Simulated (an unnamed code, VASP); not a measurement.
# TeWS in two plane-wave programs, part 3 of 3

One calculation is typed for both programs; each brings its own data sets. How far apart do they land? The cell is taken from a series of runs on this material, whose earlier steps may have relaxed, scaled, displaced or heated it; both programs get it as it stands.

VASP 6.6.1 and the unnamed code.

So far: VASP: zone-centre phonons, PBEsol, pair 1; the unnamed code: zone-centre phonons, PBEsol, pair 1; Differences; VASP: zone-centre phonons, PBEsol, pair 2; the unnamed code: zone-centre phonons, PBEsol, pair 2; Comparison.

## Step 8: VASP: zone-centre phonons, PBEsol, pair 3

Level of this step: PBEsol, no spin polarisation; plane waves and PAW (W, S, Te) (VASP).

Second derivatives magnify differences that forces hide, and they need a tight electronic threshold.

File INCAR:

```
SYSTEM = TeWS
PREC = Accurate
ENCUT = 600
EDIFF = 1E-08
NELM = 120
ISMEAR = 0
SIGMA = 0.01
LREAL = .FALSE.
ALGO = Normal
GGA = PS
NBANDS = 15
LASPH = .TRUE.
LORBIT = 11
LWAVE = .FALSE.
LCHARG = .FALSE.
ISIF = 2
IBRION = 8
GGA_COMPAT = .FALSE.
EFERMI = MIDGAP
NELMDL = -8
KPAR = 2
```

File POSCAR:

```
TeWS
1.0
    3.2169391627      0.0000000000      0.0000000000
   -1.6084695814      2.8721144715      0.0000000000
    0.0000000000      0.0000000000     30.4000000000
W S Te
1 1 1
Direct
    0.3347926205      0.6695852409      0.3325783038
    0.6657383676      0.3314767351      0.3817878197
    0.6661356787      0.3322713573      0.2691865079
```

File KPOINTS:

```
Automatic mesh
0
Gamma
9 9 1
0 0 0
```

The projector-augmented-wave data sets are W, S and Te (PBE family, release 64).

The run is started by

```
mpirun -np 2 vasp_std
```

Numbers of over 12 decimals in the logs are rounded to 6 here.

What it wrote:

```text
[... set-up lines as in an earlier step ...]
 entering main loop
       N       E                     dE             d eps       ncg     rms          rms(c)
DAV:   1     0.137453155256E+03    0.13745E+03   -0.59184E+03   750   0.935E+02
DAV:   2    -0.688942515094E+01   -0.14434E+03   -0.13372E+03  1287   0.157E+02
DAV:   3    -0.236214765227E+02   -0.16732E+02   -0.16595E+02  1051   0.680E+01
DAV:   4    -0.240376440247E+02   -0.41617E+00   -0.41356E+00   970   0.134E+01
[...]
DAV:  30    -0.229505772917E+02   -0.28949E-07    0.60468E-10   837   0.714E-05    0.756E-05
DAV:  31    -0.229505773385E+02   -0.46807E-07    0.38654E-10   634   0.867E-05    0.368E-05
DAV:  32    -0.229505773451E+02   -0.65645E-08    0.77405E-10   732   0.530E-05
   1 F= -.22950577E+02 E0= -.22950577E+02  d E =0.000000E+00
 Linear response reoptimize wavefunctions to high precision
DAV:   1    -0.229505773460E+02   -0.94565E-09    0.82690E-10   788   0.141E-05
DAV:   2    -0.229505773460E+02    0.90949E-12    0.84293E-10   753   0.540E-06
 Linear response DOF=           9
 Linear response progress:
[...]
RMM:   6    -0.340498328718E-01    0.53007E-05   -0.14937E-07  1303   0.264E-03    0.158E-03
RMM:   7    -0.340444698621E-01    0.53630E-05   -0.98328E-08  1300   0.129E-03    0.374E-04
RMM:   8    -0.340444689448E-01    0.91726E-09   -0.57292E-09  1391   0.225E-04    0.266E-04
 first order change of Fermi-energy   0.32902E+00
 force on displaced ion       3 direction 2 :   0.000  -7.071  -0.297
 Linear response progress:
  Degree of freedom:   9/  9
       N       E                     dE             d eps       ncg     rms          rms(c)
RMM:   1    -0.956109224931E-01   -0.95611E-01    0.49572E-02  1796   0.114E+00
RMM:   2    -0.949080692870E-01    0.70285E-03   -0.21931E-03  1213   0.301E-01    0.236E-01
RMM:   3    -0.947414407415E-01    0.16663E-03   -0.46969E-04  1250   0.125E-01    0.196E-01
RMM:   4    -0.947574432324E-01   -0.16002E-04   -0.24031E-04  1280   0.705E-02    0.721E-02
[...]
RMM:  17    -0.947590195509E-01   -0.33005E-07    0.83163E-08  1442   0.416E-05    0.925E-06
RMM:  18    -0.947590303251E-01   -0.10774E-07    0.24851E-08  1437   0.254E-05    0.621E-06
RMM:  19    -0.947590349909E-01   -0.46658E-08    0.29284E-08  1286   0.100E-05    0.340E-06
 first order change of Fermi-energy   0.26563E+00
 force on displaced ion       3 direction 3 :   0.000  -0.302 -14.139
 Linear response finished
```

From OUTCAR (step 8):

```text
  Total        2.3725199      0.2150562     -0.1124023     -0.0000000     -0.0015882      0.0000000
  in kB       13.5332549      1.2267169     -0.6411618     -0.0000000     -0.0090594      0.0000000
  external PRESSURE =       4.7062700 kB  Pullay stress =       0.0000000 kB

 POSITION                                       TOTAL-FORCE (eV/Angst)
 -----------------------------------------------------------------------------------
      0.00000      1.92313     10.11038         0.000000     -0.000128     -0.008216
      1.60847      0.95204     11.60635         0.000000     -0.000359     -0.025552
      1.60847      0.95432      8.18327        -0.000000      0.000487      0.033769
 -----------------------------------------------------------------------------------
    total drift:                               -0.000000      0.000109     -0.000295

[... 2 further parts left out ...]
```

## Step 9: unnamed code: zone-centre phonons, PBEsol, pair 3

The same cell, functional and mesh now go to the unnamed code, which takes its cutoff from its data sets.

The cell is taken from a series of runs on this material, whose earlier steps may have relaxed, scaled, displaced or heated it; both programs get it as it stands.

File input.yaml:

```yaml
crystal:
  lattice:
    - [3.2169391627, 0.0, 0.0]
    - [-1.6084695814, 2.8721144715, 0.0]
    - [0.0, 0.0, 30.4]
  atoms:
    - { symbol: W, position: [0.3347926205, 0.6695852409, 0.3325783038] }
    - { symbol: S, position: [0.6657383675, 0.3314767351, 0.3817878197] }
    - { symbol: Te, position: [0.6661356786, 0.3322713573, 0.2691865079] }
  periodic: [true, true, false]
kpoints:
  mp_grid: { grid: [9, 9, 1] }
hamiltonian:
  xc: pbesol
  pseudopotentials: { kind: paw, paw: { folder: soft_1 }, xc_functional: pbe }
scf:
  occupations: { method: fixed }
output:
  eigenvalues: true
phonons:
  method: dfpt
```

The run is started by

```
dft run input.yaml --threads 4 --pin off --max-ram 16384MiB --backend cpu --events-out ev --progress --plain --runs-dir out
```

What it wrote:

```text
zone centre: on kpoints.mp_grid the ground state, and the responses unless they are solved on pairs of k-points, stand on 25 of the mesh's 81 k-points, reduced under 2 symmetry operations, with k and −k counted as one. Each operation leaves every solved displacement unchanged or reverses it
[...]
Crystal: 3 atoms, lattice volume = 280.878 Å³
[...]
k-point 2: bands = [... 14 lower, -7.5825, -7.0806, -5.8528, -5.7543, -3.4578, -2.1827, -2.0489, -0.8631]
  k-point 24: bands = [... 14 lower, -8.6416, -7.8250, -6.8667, -5.7113, -3.6748, -2.1978, -2.0703, -0.7281]
  ° read free of the cell's end (the report's vacuum.weakly_bound_levels)
[...]
ASR residual: 4.616e-5 → 0.000e0 eV/Å²; symmetrization residual: 2.556e-5 eV/Å²
  ASR residual per site (eV/Å²): 4.13e-5 2.13e-5 4.62e-5
  Γ frequencies (cm⁻¹): 0.00 0.00 0.00 152.01 153.61 218.24 320.55 327.04 403.22
[...]
[key lines of the parts left out:]
SCF converged after 14 iterations
Free energy (F): -18045.267317 eV
Fermi energy:    -5.197763 eV
```

It took 40 s on 4 threads of Arm Neoverse V2, shared host; peak memory 1 GiB.

## Step 10: Differences

What differs besides the data sets and the points named for the pairs above, as far as they apply: the data sets hold 36 valence electrons in the unnamed code (on its PAW soft_1 files) and 18 in VASP. Total energies have different zeros and are not compared.

The two programs side by side:

```
             quantity  unnamed  VASP  difference
optical mode 1 (cm⁻¹)   152.0  152.0     +0.02 %
optical mode 2 (cm⁻¹)   153.6  153.5     +0.05 %
optical mode 3 (cm⁻¹)   218.2  218.9     -0.32 %
optical mode 4 (cm⁻¹)   320.6  322.1     -0.48 %
optical mode 5 (cm⁻¹)   327.0  328.7     -0.51 %
optical mode 6 (cm⁻¹)   403.2  406.5     -0.81 %
```

Modes are paired by rising frequency, not by their patterns, so a pair may set unlike modes beside each other; they are those without the splitting of longitudinal modes. Where the cell holds vacuum, a pressure given here is an average over it and none of the material.

## Step 11: Summary of results

```yaml
r_m_s_difference_of_the_optical_zone_centre_modes_each_program_s_sorted_by_frequency_zone_centre_phonons_pbesol_pair_1: 1.8 cm⁻¹
difference_in_optical_mode_6_zone_centre_phonons_pbesol_pair_1: -0.8 %
r_m_s_difference_of_the_optical_zone_centre_modes_each_program_s_sorted_by_frequency_zone_centre_phonons_pbesol_pair_2: 1.7 cm⁻¹
difference_in_optical_mode_6_zone_centre_phonons_pbesol_pair_2: -0.8 %
r_m_s_difference_of_the_optical_zone_centre_modes_each_program_s_sorted_by_frequency_zone_centre_phonons_pbesol_pair_3: 1.7 cm⁻¹
difference_in_optical_mode_6_zone_centre_phonons_pbesol_pair_3: -0.8 %
```

The r.m.s. difference of the optical zone-centre modes, each program's sorted by frequency is 1.8 cm⁻¹ (zone-centre phonons, PBEsol, pair 1). The data sets hold unlike numbers of valence electrons (36 in the unnamed code and 18 in VASP), so part of the differences may come from the potentials. Among the rows given in per cent, the largest difference of the zone-centre phonons, PBEsol, pair 1 pair is in optical mode 6, -0.8 %. Among the rows given in per cent, the largest difference of the zone-centre phonons, PBEsol, pair 2 pair is in optical mode 6, -0.8 %. Among the rows given in per cent, the largest difference of the zone-centre phonons, PBEsol, pair 3 pair is in optical mode 6, -0.8 %. How closely two codes agree says nothing of how well the functional describes the real material.

[Lines on the potential files, build, host, timing and source positions are cut from VASP's logs without a mark.]

[Logs are printed without paths, hosts, clocks, repeated set-up lines and the standing remarks that a program may print on its own settings, such as how far it seeks lower states.]

[Hosts, paths, dates, database ids (printed as entryN), source tags and the programs' standing remarks are cut or masked in the printed files.]

[VASP runs that did not converge can be left out without a line of their own.]
